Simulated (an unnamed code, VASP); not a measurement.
## Cross-check of TaC (TaC strained to the junction's net) between VASP and the unnamed code

Aim: how closely do two programs agree when they are given the same cell, functional and k mesh? The cell is generated by rule, not measured, and may not be a known phase. The structure shown is the end of the unnamed-code relaxation below.

Program: the unnamed code. Level of theory: plane waves, with VASP 6.6.1 beside it; PBE. Results are calculated unless marked as measured.

## 1. The structure

The structure is trigonal, space group R-3m (No. 166). The conventional cell has a = 3.220 Å, b = 3.220 Å, c = 7.658 Å, α = 90.00°, β = 90.00°, γ = 120.00°. Nearest to Ta lie 6 C at 2.26 Å. C has 6 Ta at 2.26 Å nearest. Farther neighbours are not listed.

## 2. The unnamed code: relaxation, PBE

The unnamed code runs on its default PAW (the set named soft_2) files.

This run makes the geometry at which the two programs are then compared.

The input, input.yaml:

```yaml
crystal:
  lattice:
    - [3.22, 0.0, 0.0]
    - [-1.61, 2.7886018002, 0.0]
    - [0.0, 0.0, 7.6701490702]
  atoms:
    - { symbol: Ta, position: [0.0, 0.0, 0.0] }
    - { symbol: C, position: [0.3333333333, 0.6666666667, 0.1666666667] }
    - { symbol: Ta, position: [0.6666666667, 0.3333333333, 0.3333333333] }
    - { symbol: C, position: [0.0, 0.0, 0.5] }
    - { symbol: Ta, position: [0.3333333333, 0.6666666667, 0.6666666667] }
    - { symbol: C, position: [0.6666666667, 0.3333333333, 0.8333333333] }
kpoints:
  mp_grid: { grid: [12, 12, 4] }
scf:
  occupations: { method: fermi_dirac, width: 0.1 }
  max_iter: 150
hamiltonian:
  xc: pbe
relax:
  f_tol: 0.01
  max_steps: 40
  cell: { fix: [a, b, angles] }
```

The run is started by

```console
dft run input.yaml --threads 4 --pin off --max-ram 10240MiB --backend cpu --events-out ev --progress --plain --runs-dir out
```

Numbers of over 12 decimals in the logs are rounded to 6 here.

The program printed:

```text
Engine: dft, aarch64-unknown-linux-gnu
Pseudopotentials: kind: paw
Pseudopotential: Ta, paw, valence charge 13, recommended cutoff 420 eV (normal), Ta.paw
Pseudopotential: C, paw, valence charge 4, recommended cutoff 420 eV (normal), C.paw
Functional definition: PBE
  parameter kappa = 0.804
  parameter beta = 0.066725
  exchange = pbe_x(kappa = kappa, mu = beta*pi^2/3)
  correlation = pbe_c(beta = beta)
Crystal: 6 atoms, lattice volume = 68.873 Å³
Basis set: ecut = 420 eV, 1369 PW (Γ), exchange–correlation on 48×48×108 points (8 copies of the dense FFT grid, shifted against one another)
Bands: 32, of which v1, the nominal top of the filled ones, is band 26 counted from 1 (25 counted from 0)
Symmetry: 36 space group operations
Space group: R-3m (ITA 166), of the structure as read, at distance tolerance 4.1e-5 Å
k-points: 69 of 576
Non-local potential: Ta, projectors of the file, l = 0: 3, l = 1: 2, l = 2: 2, l = 3: 1
Non-local potential: C, projectors of the file, l = 0: 2, l = 1: 2, l = 2: 1
PAW form: soft (Blöchl's): semilocal exchange-correlation on the pseudo side does not see the compensation charge
PAW one-centre angular grid: Ta, 590 points (default); XC on 64 Gauss nodes
PAW one-centre angular grid: C, 110 points (default); XC on 64 Gauss nodes
Initial density: superposition of atomic densities (neutral atoms: chi_scale 0, normalization atom), corrected by the library's trained network
Initial wavefunctions: pseudopotential atomic-orbital guess
Functional: x = pbe(κ = 0.804, μ = 0.219515), c = pbe(β = 0.066725)
SCF iter   1: F=—  HF=-30553.117526 eV  |F-HF|=—  |Δ(HF+E_count)|=         —  Δρ=2.28e-3  dr2=3.57e-3  ethr=1.77e-3  ⟨swp⟩=5.2  Hψ=8970  notcnv=0
preconditioner: auto → Kerker (q_TF=auto, 2.595 Å⁻¹)  [metal: Δε(μ)=0.036 eV  Ē_g=8.147 eV  σ=0.100 eV  W_gap=0.09  n_scr=24 (ndim 8)  ℏωp=23.2 eV  f_vac=0.000  D(μ)=1.78/eV (n_scr^D=4)]
SCF iter   2: F=—  HF=-30553.116698 eV  |F-HF|=—  |Δ(HF+E_count)|=   8.28e-4  Δρ=1.04e-3  dr2=4.21e-4  ethr=7.01e-6  ⟨swp⟩=2.0  Hψ=4243  notcnv=0
SCF iter   3: F=—  HF=-30553.116898 eV  |F-HF|=—  |Δ(HF+E_count)|=   2.00e-4  Δρ=3.84e-4  dr2=4.50e-5  ethr=8.26e-7  ⟨swp⟩=2.0  Hψ=3079  notcnv=0
SCF iter   4: F=—  HF=-30553.116967 eV  |F-HF|=—  |Δ(HF+E_count)|=   6.87e-5  Δρ=5.61e-5  dr2=2.06e-6  ethr=8.82e-8  ⟨swp⟩=2.1  Hψ=2919  notcnv=0
iter 5 did not close the SCF: its close was put off for the readings that it lacked (scf_convergence_deferred on its scf_iter line)
SCF iter   5: F=-30553.116967 eV  HF=-30553.116967 eV  |F-HF|=3.02e-8  |Δ(HF+E_count)|=   2.80e-7  Δρ=1.57e-5  dr2=9.66e-8  ethr=4.05e-9  ⟨swp⟩=2.0  Hψ=3095  notcnv=0
SCF iter   6: F=-30553.116967 eV  HF=-30553.116967 eV  |F-HF|=4.22e-9  |Δ(HF+E_count)|=   4.17e-9  Δρ=4.17e-6  dr2=7.66e-9  ethr=1.89e-10  ⟨swp⟩=2.6  Hψ=6980  notcnv=0
SCF 1 converged in 6 iterations: F = -30553.116967 eV  dr2 = 7.66e-9
  greatest PAW one-centre occupation: 0.999 electrons in one spin orbital (limit 2), on the Ta atom at site 4 (counted from 0), in its partial waves of l = 0
relax step   1: F+E_penalty+E_count = -30553.11696734 eV  Δ(F+E_penalty+E_count) = +0.000e0 eV  max|allowed force component| = 4.582e-26 eV/Å  Δτ_max = 0.0000 Å  P = -7.310 GPa  Ω = 68.873 Å³  fix = [a, b, alpha, beta, gamma]  reactions: a -10.542, b -10.542 GPa  (6 SCF iters, dr2 threshold 1.00e-7 eV, accepted)
[...]
relax step   2: F+E_penalty+E_count = -30553.11721724 eV  Δ(F+E_penalty+E_count) = -2.499e-4 eV  max|allowed force component| = 5.783e-27 eV/Å  Δτ_max = 0.0000 Å  P = -6.233 GPa  Ω = 68.626 Å³  energy of the carried Pulay correction = +4.404e-4 eV  fix = [a, b, alpha, beta, gamma]  (4 SCF iters, dr2 threshold 6.00e-7 eV, rejected (line search))
[...]
relax step   3: F+E_penalty+E_count = -30553.11744346 eV  Δ(F+E_penalty+E_count) = -4.761e-4 eV  max|allowed force component| = 1.002e-27 eV/Å  Δτ_max = 0.0000 Å  P = -6.844 GPa  Ω = 68.765 Å³  energy of the carried Pulay correction = +1.915e-4 eV  fix = [a, b, alpha, beta, gamma]  reactions: a -10.264, b -10.264 GPa  (6 SCF iters, accepted)
[...]
relax step   4: F+E_penalty+E_count = -30553.11726603 eV  Δ(F+E_penalty+E_count) = +1.774e-4 eV  max|allowed force component| = 4.221e-28 eV/Å  Δτ_max = 0.0000 Å  P = -6.847 GPa  Ω = 68.765 Å³  fix = [a, b, alpha, beta, gamma]  reactions: a -10.266, b -10.266 GPa  stress off target by 9.81e-3 GPa on what of the cell is left free  SCF on the basis re-selected at this cell (its energy is not comparable with the rows above)  (3 SCF iters)
basis re-selected at this cell: Δ(F+E_penalty+E_count) = +1.774e-4 eV, ΔP = -0.003 GPa vs the last step (what re-selecting the basis moved, of the pressure what is left beyond the Pulay correction that the steps carried, after the strain that the cell walked since its last selection, with what the two solves' SCF thresholds leave and, on support functions, any second-order correction that the steps lacked; it is no m [...]
SCF converged after 3 iterations
Free energy (F): -30553.117266 eV
Harris-Foulkes:  -30553.117266 eV  (|F-HF|=4.73e-11)
Internal energy: -30553.057149 eV  (E = F + TS)
E sigma→0 (E₀):  -30553.087208 eV
Entropy (-TS):   -0.060117 eV (-10.019 meV/atom)
Fermi energy:    19.249956 eV
--- Per-component energies (eV) ---
  E_band       = -230.306775
  E_kinetic    = 1363.464444
  E_local      = -1724.395481  (includes V_loc(G=0)·N_el)
  E_nonlocal   = 121.380369
  E_hartree    = 581.066761
  E_xc         = -802.045317
  E_vxc        = -794.257194  (∫ρ·V_xc dr)
  E_paw        = -25486.754293  (= ΣΔE_a)
  E_vpaw       = -358.632721  (= ΣTr[D̂ρ^β])
  E_aug_tail   = 0.000438  (compensation charges beyond the density's cutoff)
  E_ewald      = -4605.774071
  E_smearing   = -0.060117  (= −TS)
  E_closure    = -0.000000  (closes the sum)
  Σ components = -30553.117266   (vs F -30553.117266, Δ=0.00e0)
--- Forces (eV/Å), atoms counted from 1 ---
  atom   1  Ta     0.00000000    -0.00000000     0.00000000
  atom   2  C      0.00000000     0.00000000     0.00000000
  atom   3  Ta    -0.00000000     0.00000000    -0.00000000
  atom   4  C     -0.00000000     0.00000000     0.00000000
  atom   5  Ta     0.00000000     0.00000000     0.00000000
  atom   6  C      0.00000000     0.00000000     0.00000000
  max |Σ_I F_I| component: 3.79e-28 eV/Å
--- Stress (GPa, compression-positive) ---
      -10.265591       0.000000      -0.000000
       -0.000000     -10.265591       0.000000
       -0.000000       0.000000      -0.009810
  P = ⅓ Tr σ = -6.8470 GPa (-68.470 kbar)
--- Relaxed structure (3 steps of the walk, 2 accepted, 1 SCFs on fresh bases) ---
  F+E_penalty+E_count = -30553.11726603 eV   max|allowed force component| = 4.221e-28 eV/Å   (the final SCF, on the basis selected at the relaxed cell)
  cell:  # Å, volume = 68.7653 Å³
    - [3.220000, 0, 0]
    - [-1.610000, 2.788602, 0]
    - [0, 0, 7.658201]
  atoms:
    - { symbol: Ta, position: [0, 0, 0.0] }
    - { symbol: C, position: [0.333333, 0.666667, 0.166667] }
    - { symbol: Ta, position: [0.666667, 0.333333, 0.333333] }
    - { symbol: C, position: [0, 0, 0.500000] }
    - { symbol: Ta, position: [0.333333, 0.666667, 0.666667] }
    - { symbol: C, position: [0.666667, 0.333333, 0.833333] }
```

Elapsed: 5.5 s, on 4 threads of Arm Neoverse V2, shared host; peak memory 0.45 GiB.

## 3. VASP: single point, PBE

The same cell, functional, mesh and smearing now go to VASP, with its own data sets.

Lines of VASP's logs that name or quote its potential files are left out.

The input, INCAR:

```
SYSTEM = TaC
PREC = Accurate
ENCUT = 600
EDIFF = 1E-06
NELM = 120
ISMEAR = -1
SIGMA = 0.1
LREAL = .FALSE.
ALGO = Normal
GGA = PE
NBANDS = 28
LASPH = .TRUE.
LORBIT = 11
LWAVE = .FALSE.
LCHARG = .FALSE.
ISIF = 2
GGA_COMPAT = .FALSE.
KPAR = 2
```

The input, POSCAR:

```
TaC
1.0
    3.2200000000      0.0000000000      0.0000000000
   -1.6100000000      2.7886018002      0.0000000000
    0.0000000000      0.0000000000      7.6582006060
Ta C
3 3
Direct
    0.0000000000      0.0000000000      0.0000000000
    0.6666666667      0.3333333333      0.3333333333
    0.3333333333      0.6666666667      0.6666666667
    0.3333333333      0.6666666667      0.1666666667
    0.0000000000      0.0000000000      0.5000000000
    0.6666666667      0.3333333333      0.8333333333
```

The input, KPOINTS:

```
Automatic mesh
0
Gamma
12 12 4
0 0 0
```

Potentials, in the order of the species: Ta_pv and C (PBE family, release 64).

The run is started by

```console
mpirun -np 2 vasp_std
```

The program printed:

```text
[banner, memory and clock lines left out]
running    2 mpi-ranks, on    1 nodes
 distrk:  each k-point on    1 cores,    2 groups
 distr:  one band on    1 cores,    1 groups

 POSCAR found type information on POSCAR TaC
 POSCAR found :  2 types and       6 ions
 LDA part: xc-table for (Slater+PW92), standard interpolation
 POSCAR, INCAR and KPOINTS ok, starting setup
 FFT: planning ... GRIDC
 FFT: planning ... GRID_SOFT
 FFT: planning ... GRID
 WAVECAR not read
 entering main loop
       N       E                     dE             d eps       ncg     rms          rms(c)
DAV:   1     0.408876171456E+03    0.40888E+03   -0.26616E+04  3864   0.183E+03
DAV:   2    -0.545730047902E+02   -0.46345E+03   -0.45325E+03  4504   0.484E+02
DAV:   3    -0.766119014993E+02   -0.22039E+02   -0.21595E+02  4864   0.937E+01
DAV:   4    -0.770522639869E+02   -0.44036E+00   -0.43347E+00  5024   0.123E+01
DAV:   5    -0.770598276262E+02   -0.75636E-02   -0.74508E-02  4956   0.137E+00    0.397E+01
DAV:   6    -0.667876099849E+02    0.10272E+02   -0.61714E+01  4580   0.376E+01    0.157E+01
DAV:   7    -0.666249873836E+02    0.16262E+00   -0.19100E+00  4600   0.756E+00    0.765E+00
DAV:   8    -0.665821642201E+02    0.42823E-01   -0.15446E-01  4588   0.245E+00    0.614E-01
DAV:   9    -0.665784678551E+02    0.36964E-02   -0.48807E-02  5412   0.887E-01    0.254E-01
DAV:  10    -0.665776990177E+02    0.76884E-03   -0.11337E-02  4844   0.607E-01    0.946E-02
DAV:  11    -0.665775701616E+02    0.12886E-03   -0.43520E-04  5048   0.131E-01    0.351E-02
DAV:  12    -0.665775468926E+02    0.23269E-04   -0.21963E-04  4996   0.786E-02    0.149E-02
DAV:  13    -0.665775450456E+02    0.18470E-05   -0.89090E-06  4552   0.182E-02    0.357E-03
DAV:  14    -0.665775449797E+02    0.65893E-07   -0.24608E-07  2724   0.390E-03
   1 F= -.66577545E+02 E0= -.66547470E+02  d E =-.601494E-01
```

Parts of OUTCAR (step 3):

```text
ion  position               nearest neighbor table
   1  0.000  0.000  0.000-   4 2.26   6 2.26   6 2.26   4 2.26   6 2.26   4 2.26   2 3.16   3 3.16
                             3 3.16   2 3.16   2 3.16   3 3.16
   2  0.667  0.333  0.333-   4 2.26   4 2.26   5 2.26   4 2.26   5 2.26   5 2.26   1 3.16   1 3.16
                             1 3.16   3 3.16   3 3.16   3 3.16
   3  0.333  0.667  0.667-   6 2.26   6 2.26   5 2.26   6 2.26   5 2.26   5 2.26   1 3.16   1 3.16
                             1 3.16   2 3.16   2 3.16   2 3.16
   4  0.333  0.667  0.167-   2 2.26   2 2.26   1 2.26   2 2.26   1 2.26   1 2.26
   5  0.000  0.000  0.500-   2 2.26   3 2.26   2 2.26   3 2.26   2 2.26   3 2.26
   6  0.667  0.333  0.833-   3 2.26   3 2.26   1 2.26   3 2.26   1 2.26   1 2.26

  LATTYP: Found a hexagonal cell.
 ALAT       =     3.2200000000
 C/A-ratio  =     2.3783231696

 Subroutine GETGRP returns: Found 12 space group operations
 (whereof 12 operations were pure point group operations)

The static configuration has the point symmetry D_3d.

 Found     69 irreducible k-points:

   k-points           NKPTS =     69   k-points in BZ     NKDIM =     69   number of bands    NBANDS=     28

   dimension x,y,z NGX =    28 NGY =   28 NGZ =   64
   dimension x,y,z NGXF=    56 NGYF=   56 NGZF=  128

   ENCUT  =  600.0 eV  44.10 Ry    6.64 a.u.   6.43  6.43 15.30*2*pi/ulx,y,z

   NELECT =      45.0000    total number of electrons

 k-points in reciprocal lattice and weights: Automatic mesh
   0.00000000  0.00000000  0.00000000       0.002
   0.08333333 -0.00000000  0.00000000       0.010
   0.16666667 -0.00000000  0.00000000       0.010
   0.25000000 -0.00000000  0.00000000       0.010
   0.33333333 -0.00000000  0.00000000       0.010
   0.41666667 -0.00000000  0.00000000       0.010
   0.50000000 -0.00000000  0.00000000       0.005
   0.08333333  0.08333333  0.00000000       0.010
   0.16666667  0.08333333  0.00000000       0.021
[...]
0.33333333  0.25000000  0.50000000       0.021
   0.33333333  0.33333333  0.50000000       0.003

 average (electrostatic) potential at core
       1 -35.7512       2 -35.7512       3 -35.7512       4 -47.0735       5 -47.0735
       6 -47.0735

 E-fermi :   8.0313

 k-point     1 :       0.0000    0.0000    0.0000
  band No.  band energies     occupation
    ...
     20       6.6139      2.00000
     21       7.0380      1.99990
     22       7.5057      1.98962
     23       7.5057      1.98962
     24       7.7249      1.91073
     25       8.6589      0.00376
     26       8.6589      0.00376
     27       9.3898      0.00000
     28       9.3899      0.00000

 k-point     2 :       0.0833   -0.0000    0.0000
  band No.  band energies     occupation
    ...
     20       6.1679      2.00000
     21       6.3693      2.00000
     22       7.1292      1.99976
     23       7.5694      1.98047
     24       8.1203      0.58221
     25       8.3757      0.06191
     26       8.9523      0.00020
     27       9.3117      0.00001
     28       9.3467      0.00000

 k-point     3 :       0.1667   -0.0000    0.0000
  band No.  band energies     occupation
    ...
     20       5.2218      2.00000
     21       5.3535      2.00000
     22       7.2677      1.99903
     23       7.4290      1.99517
     24       8.0201      1.05587
     25       8.7990      0.00093
     26       8.8090      0.00084
     27       9.8834      0.00000
     28      10.5940      0.00000

  Total       -4.1766935     -4.1766935      0.2104519      0.0000000      0.0000000      0.0000000
  in kB      -97.3137201    -97.3137201      4.9033652      0.0000000      0.0000000      0.0000000
  external PRESSURE =     -63.2413583 kB  Pullay stress =       0.0000000 kB

  energy-cutoff  :      600.00
  volume of cell :       68.77
      direct lattice vectors                 reciprocal lattice vectors
     3.220000000  0.000000000  0.000000000     0.310559006  0.179301326  0.000000000
    -1.610000000  2.788601800  0.000000000     0.000000000  0.358602652  0.000000000
     0.000000000  0.000000000  7.658200606     0.000000000  0.000000000  0.130578977

 POSITION                                       TOTAL-FORCE (eV/Angst)
 -----------------------------------------------------------------------------------
      0.00000      0.00000      0.00000         0.000000     -0.000000      0.000000
      1.61000      0.92953      2.55273         0.000000     -0.000000     -0.000000
     -0.00000      1.85907      5.10547         0.000000     -0.000000      0.000000
     -0.00000      1.85907      1.27637        -0.000000     -0.000000      0.000000
      0.00000      0.00000      3.82910         0.000000     -0.000000      0.000000
      1.61000      0.92953      6.38183         0.000000      0.000000     -0.000000
 -----------------------------------------------------------------------------------
    total drift:                               -0.000000      0.000000      0.000000

  FREE ENERGIE OF THE ION-ELECTRON SYSTEM (eV)
  ---------------------------------------------------
  free  energy   TOTEN  =       -66.5775449797 eV

  energy  without entropy=      -66.5173956083  energy(sigma->0) =      -66.54747029

 total charge
# of ion       s       p       d       tot
------------------------------------------
    1        0.293   6.252   2.336   8.881
    2        0.293   6.252   2.336   8.881
    3        0.293   6.252   2.336   8.881
    4        0.859   1.559   0.000   2.418
    5        0.859   1.559   0.000   2.418
    6        0.859   1.559   0.000   2.418
--------------------------------------------------
tot          3.456  23.433   7.007  33.896

[... 3 further parts left out ...]
```

The run ends at a pressure of -6.32 GPa.

## 4. Side by side

Known differences besides the potentials themselves: the data sets hold 51 valence electrons in the unnamed code (on its default PAW (the set named soft_2) files) and 45 in VASP; the cutoff is 420 eV in the unnamed code and 600 eV in VASP; the unnamed code's pressure holds a Pulay correction, VASP's none. Total energies have different zeros and are not compared.

Both answers:

| quantity | unnamed code | VASP | difference |
| --- | --- | --- | --- |
| pressure (GPa) | -6.85 | -6.32 | -0.52 |

## 5. What came out

```yaml
difference_in_pressure_single_point_pbe: -0.52 GPa
```

In words: The difference in pressure is -0.52 GPa (single point, PBE), within the 1 GPa picked in this series as the mark of a large difference. The data sets hold unlike numbers of valence electrons (51 in the unnamed code and 45 in VASP), so part of the differences may come from the potentials. How closely two codes agree says nothing of how well the functional describes the real material.

[Lines on the potential files, build, host, timing and source positions are cut from VASP's logs without a mark.]

[Logs are printed without paths, hosts, clocks, repeated set-up lines and the standing remarks that a program may print on its own settings, such as how far it seeks lower states.]

[Hosts, paths, dates, database ids (printed as entryN), source tags and the programs' standing remarks are cut or masked in the printed files.]

[VASP runs that did not converge can be left out without a line of their own.]
